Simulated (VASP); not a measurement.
## NbTe2: relaxation of the atoms with PBE+D3(BJ)

The system is NbTe2, a slab with vacuum.

```
CELL_PARAMETERS angstrom
3.66609 0.00000 0.00000
-1.83304 3.17492 0.00000
0.00000 0.00000 32.00000
ATOMIC_POSITIONS crystal
Nb 0.00000 0.00000 0.50000
Te 0.33333 0.66667 0.55864
Te 0.66667 0.33333 0.44136
```

The cell was built by a generator and needn't be a form met in nature.

The cell isn't the ideal one: biaxial strain +0.020, atoms relaxed.

```json
{
  "Program": "VASP 6.6.1",
  "Task": "relaxation of the atoms",
  "Functional": "PBE",
  "Dispersion": "D3(BJ)",
  "Potentials or basis": "VASP PAW PBE potentials, release 64 (Nb_sv, Te)",
  "Cutoff": "520 eV",
  "k mesh": "15 × 15 × 1",
  "Occupations": "gaussian, width 0.1 eV",
  "Spin": "no spin polarisation",
  "Dipole correction": "yes",
  "Further INCAR settings": "ALGO = Fast; EDIFF = 1e-07; IBRION = 2; EDIFFG = -0.01; NSW = 60"
}
```

```yaml
Energy_gained_by_relaxing: 4.0 meV/atom
Ionic_steps: 3
Largest_force_after_relaxing: 0.010 eV/Å
Band_gap_on_the_k_mesh: none (metal or under the smearing width)
Dispersion_energy_per_atom: -0.384 eV
```

Forces in eV/Å, atoms in the order of the input:
```
Nb   0.000  0.000  0.000
Te   0.000  0.000 -0.010
Te   0.000  0.000  0.010
```

The path:
```csv
step,energy change (eV),largest force (eV/Å),pressure (GPa)
1,0.0000,0.3475,-0.65
2,-0.0089,0.1784,-0.48
3,-0.0120,0.0100,-0.31
```

Final structure:
```yaml
crystal:
  lattice:
    - [3.66609, 0.00000, 0.00000]
    - [-1.83304, 3.17492, 0.00000]
    - [0.00000, 0.00000, 32.00000]
  atoms:
    - { symbol: Nb, position: [0.00000, 0.00000, 0.50000] }
    - { symbol: Te, position: [0.33333, 0.66667, 0.55761] }
    - { symbol: Te, position: [0.66667, 0.33333, 0.44239] }
```

Levels at points of the mesh, in eV from the Fermi level:
| k point | band 11 | band 12 | band 13 | band 14 | band 15 | band 16 |
| --- | --- | --- | --- | --- | --- | --- |
| (0.00, 0.00, 0.00) | -0.16 | 0.13 | 0.13 | 1.15 | 1.15 | 3.81 |

Wall time 7.9 min on 1 thread of AMD EPYC 9R45 (Zen 5), on a shared host, peak memory 0.53 GiB.

Spin-orbit coupling is left out, which matters for the levels of Te.
